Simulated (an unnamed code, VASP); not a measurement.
# Cross-check of CF4 (CF4 molecule) between VASP and the unnamed code, part 2 of 2

Aim: how closely do two programs agree when they are given the same cell, functional and k mesh? Of the first pair: The structure shown is the start of the unnamed-code relaxation below; VASP solves that cell, so the two are compared at the walk's first step.

VASP 6.6.1 and the unnamed code.

So far: The structure; the unnamed code: relaxation, HSE06; VASP: single point, HSE06, start cell, pair 1.

## (3) VASP: single point, HSE06, start cell, pair 1 (continued)

Level of this step: HSE06; plane waves and PAW (C_h, F_h) (VASP).

Numbers of over 12 decimals in the logs are rounded to 6 here.

OUTCAR, selected parts (step 3):

```text
ion  position               nearest neighbor table
   1  0.500  0.500  0.500-   2 1.34   3 1.34   4 1.34   5 1.34
   2  0.570  0.567  0.564-   1 1.34
   3  0.430  0.433  0.564-   1 1.34
   4  0.430  0.567  0.436-   1 1.34
   5  0.570  0.433  0.436-   1 1.34

  LATTYP: Found a simple orthorhombic cell.
 ALAT       =    11.0000000000
 B/A-ratio  =     1.0454545455
 C/A-ratio  =     1.0909090909

 Subroutine GETGRP returns: Found  4 space group operations
 (whereof  4 operations were pure point group operations)

The static configuration has the point symmetry D_2 .

 Found      1 irreducible k-points:

   k-points           NKPTS =      1   k-points in BZ     NKDIM =      1   number of bands    NBANDS=     22

   dimension x,y,z NGX =   120 NGY =  120 NGZ =  126
   dimension x,y,z NGXF=   240 NGYF=  240 NGZF=  252

   ENCUT  = 1010.0 eV  74.23 Ry    8.62 a.u.  28.50 29.80 31.10*2*pi/ulx,y,z

   NELECT =      32.0000    total number of electrons

 k-points in reciprocal lattice and weights: Automatic mesh
   0.00000000  0.00000000  0.00000000       1.000

  exchange ACFDT corr.  =         0.00000000  see jH, gK, PRB 81, 115126

 average (electrostatic) potential at core
       1 -87.7709       2-134.0797       3-134.0797       4-134.0797       5-134.0797

 E-fermi : -11.8646

 k-point     1 :       0.0000    0.0000    0.0000
  band No.  band energies     occupation
    ...
     12     -13.1249      2.00000
     13     -13.1247      2.00000
     14     -12.0184      2.00000
     15     -12.0183      2.00000
     16     -12.0183      2.00000
     17      -0.1696      0.00000
     18       0.8863      0.00000
     19       0.9237      0.00000
     20       1.0029      0.00000
     21       1.0940      0.00000
    ...

  Total       -1.8366708     -1.8521966     -1.8024308      0.0000000      0.0000000      0.0000000
  in kB       -1.9385193     -1.9549061     -1.9023806      0.0000000      0.0000000      0.0000000
  external PRESSURE =      -1.9319353 kB  Pullay stress =       0.0000000 kB

  energy-cutoff  :     1010.00
  volume of cell :     1518.00
      direct lattice vectors                 reciprocal lattice vectors
    11.000000000  0.000000000  0.000000000     0.090909091  0.000000000  0.000000000
     0.000000000 11.500000000  0.000000000     0.000000000  0.086956522  0.000000000
     0.000000000  0.000000000 12.000000000     0.000000000  0.000000000  0.083333333

 POSITION                                       TOTAL-FORCE (eV/Angst)
 -----------------------------------------------------------------------------------
      5.50000      5.75000      6.00000         0.000000      0.000000      0.000000
      6.27163      6.52161      6.77163        -0.593686     -0.590371     -0.591671
      4.72837      4.97839      6.77163         0.593686      0.590371     -0.591671
      4.72837      6.52161      5.22837         0.593686     -0.590371      0.591671
      6.27163      4.97839      5.22837        -0.593686      0.590371      0.591671
 -----------------------------------------------------------------------------------
    total drift:                                0.000054      0.000023     -0.000056

  FREE ENERGIE OF THE ION-ELECTRON SYSTEM (eV)
  ---------------------------------------------------
  free  energy   TOTEN  =       -33.7399535684 eV

  energy  without entropy=      -33.7399535684  energy(sigma->0) =      -33.73995357

 total charge
# of ion       s       p       d       tot
------------------------------------------
    1        0.418   0.859   0.000   1.277
    2        1.310   3.220   0.000   4.530
    3        1.310   3.220   0.000   4.530
    4        1.310   3.220   0.000   4.530
    5        1.310   3.220   0.000   4.530
--------------------------------------------------
tot          5.659  13.738   0.000  19.397
```

The run ends at a pressure of -0.19 GPa, with forces up to 1.0 eV/Å.

## (4) Differences

Known differences besides the potentials themselves: exact exchange at q = 0 is treated differently, which shows on coarse meshes; VASP keeps PBE cores, the unnamed code makes them for the functional; fixed occupations in the unnamed code, narrow Gaussian smearing in VASP; the cutoff is 420 eV in the unnamed code and 1010 eV in VASP; VASP takes a coarser grid for exact exchange (PRECFOCK = Fast). Total energies have different zeros and are not compared.

Forces (eV/Å; atoms numbered as in POSCAR):

```
atom         unnamed x, y, z            VASP x, y, z
  C1     0.000, 0.000, 0.000     0.000, 0.000, 0.000
  F2  -0.639, -0.639, -0.639  -0.594, -0.590, -0.592
  F3    0.639, 0.639, -0.639    0.594, 0.590, -0.592
  F4    0.639, -0.639, 0.639    0.594, -0.590, 0.592
  F5    -0.639, 0.639, 0.639    -0.594, 0.590, 0.592
```

The forces differ by 42 meV/Å r.m.s., which is 8.0 % of the r.m.s. force of 0.529 eV/Å (both taken over all components).

## (5) the unnamed code: relaxation, HSE06

This run makes the geometry at which the two programs are then compared.

The structure compared here is the end of the unnamed-code relaxation.

This is the run of step 2 again, met here at its other cell.

## (6) VASP: single point, HSE06, relaxed atoms in a fixed cell, pair 2

The same cell, functional and mesh now go to VASP, with its own data sets.

The run reads the wave functions of an earlier VASP run, which isn't shown here.

File INCAR:

```
SYSTEM = CF4
PREC = Accurate
ENCUT = 1010
EDIFF = 1E-06
NELM = 100
ISMEAR = 0
SIGMA = 0.01
LREAL = .FALSE.
ALGO = Normal
LHFCALC = .TRUE.
AEXX = 0.25
GGA = PE
HFSCREEN = 0.208
LASPH = .TRUE.
NBANDS = 22
PRECFOCK = Fast
LORBIT = 11
LWAVE = .FALSE.
LCHARG = .FALSE.
ISIF = 2
```

File POSCAR:

```
CF4
1.0
   11.0000000000      0.0000000000      0.0000000000
    0.0000000000     11.5000000000      0.0000000000
    0.0000000000      0.0000000000     12.0000000000
C F
1 4
Direct
    0.5000000000      0.5000000000      0.5000000000
    0.5691045911      0.5660984621      0.5633461996
    0.4308954089      0.4339015379      0.5633461996
    0.4308954089      0.5660984621      0.4366538004
    0.5691045911      0.4339015379      0.4366538004
```

File KPOINTS:

```
Automatic mesh
0
Gamma
1 1 1
0 0 0
```

Potentials, in the order of the species: C_h and F_h (PBE family, release 64).

Command:

```
$ export OMP_NUM_THREADS=3
$ mpirun -np 1 vasp_gam
```

Output:

```text
[... set-up lines as in an earlier step ...]
 entering main loop
       N       E                     dE             d eps       ncg     rms          rms(c)
DAV:   1    -0.337808609044E+02   -0.33781E+02   -0.12910E+00    52   0.125E+01    0.906E-01
DAV:   2    -0.337816974347E+02   -0.83653E-03   -0.69880E-02    56   0.248E+00    0.611E-01
DAV:   3    -0.337784611374E+02    0.32363E-02   -0.20825E-02    64   0.828E-01    0.391E-01
DAV:   4    -0.337782192631E+02    0.24187E-03   -0.18187E-03    52   0.327E-01    0.242E-01
[...]
DAV:  33    -0.337778968915E+02   -0.11724E-05   -0.26607E-09    28   0.255E-04    0.143E-04
DAV:  34    -0.337778979349E+02   -0.10435E-05   -0.22658E-09    28   0.238E-04    0.129E-04
DAV:  35    -0.337778988615E+02   -0.92655E-06   -0.19795E-09    28   0.218E-04
   1 F= -.33777899E+02 E0= -.33777899E+02  d E =-.136770E-95
```

Parts of OUTCAR (step 6):

```text
  Total        0.1581511      0.1436356      0.1892798      0.0000000      0.0000000      0.0000000
  in kB        0.1669210      0.1516006      0.1997759      0.0000000      0.0000000      0.0000000
  external PRESSURE =       0.1727658 kB  Pullay stress =       0.0000000 kB

 POSITION                                       TOTAL-FORCE (eV/Angst)
 -----------------------------------------------------------------------------------
      5.50000      5.75000      6.00000         0.000000      0.000000      0.000000
      6.26015      6.51013      6.76015         0.053736      0.053614      0.058890
      4.73985      4.98987      6.76015        -0.053736     -0.053614      0.058890
      4.73985      6.51013      5.23985        -0.053736      0.053614     -0.058890
      6.26015      4.98987      5.23985         0.053736     -0.053614     -0.058890
 -----------------------------------------------------------------------------------
    total drift:                                0.000016      0.000021      0.000013

  FREE ENERGIE OF THE ION-ELECTRON SYSTEM (eV)
  ---------------------------------------------------
  free  energy   TOTEN  =       -33.7778988615 eV

  energy  without entropy=      -33.7778988615  energy(sigma->0) =      -33.77789886

[... 2 parts as in an earlier step ...]

[... 1 further part left out ...]
[key lines of the parts left out:]
E-fermi : -11.8318
```

The run ends at a pressure of 0.02 GPa, with forces up to 0.096 eV/Å.

## (7) Side by side

Both answers:

```
              quantity  unnamed   VASP  difference
gap on the k mesh (eV)  11.837  11.829      +0.008
```

Forces (eV/Å; atoms numbered as in POSCAR):

```
atom        unnamed x, y, z           VASP x, y, z
  C1    0.000, 0.000, 0.000    0.000, 0.000, 0.000
  F2    0.001, 0.001, 0.001    0.054, 0.054, 0.059
  F3  -0.001, -0.001, 0.001  -0.054, -0.054, 0.059
  F4  -0.001, 0.001, -0.001  -0.054, 0.054, -0.059
  F5  0.001, -0.001, -0.001  0.054, -0.054, -0.059
```

The forces differ by 49 meV/Å r.m.s., where the r.m.s. force is 0.001 eV/Å in the unnamed code and 0.050 eV/Å in VASP: the atoms lie near their places of rest in the unnamed code, so a percentage would say little (all taken over all components).

## (8) Summary of results

```
r.m.s. force difference (single point, HSE06, start cell, pair 1)                    : 8.0 % of the r.m.s. force
r.m.s. force difference (single point, HSE06, relaxed atoms in a fixed cell, pair 2) : 49 meV/Å
```

What this shows: The r.m.s. force difference is 49 meV/Å (single point, HSE06, relaxed atoms in a fixed cell, pair 2), beyond the 12 meV/Å picked in this series as the mark of a large difference. What causes the difference of the single point, HSE06, start cell, pair 1 pair stays open here. What causes the difference of the single point, HSE06, relaxed atoms in a fixed cell, pair 2 pair stays open here. Such differences can come from data sets, numerical settings and the points named under the comparisons, not from the functional's error against experiment.

[Lines on the potential files, build, host, timing and source positions are cut from VASP's logs without a mark.]

[Logs are printed without paths, hosts, clocks, repeated set-up lines and the standing remarks that a program may print on its own settings, such as how far it seeks lower states.]

[Hosts, paths, dates, database ids (printed as entryN), source tags and the programs' standing remarks are cut or masked in the printed files.]

[VASP runs that did not converge can be left out without a line of their own.]
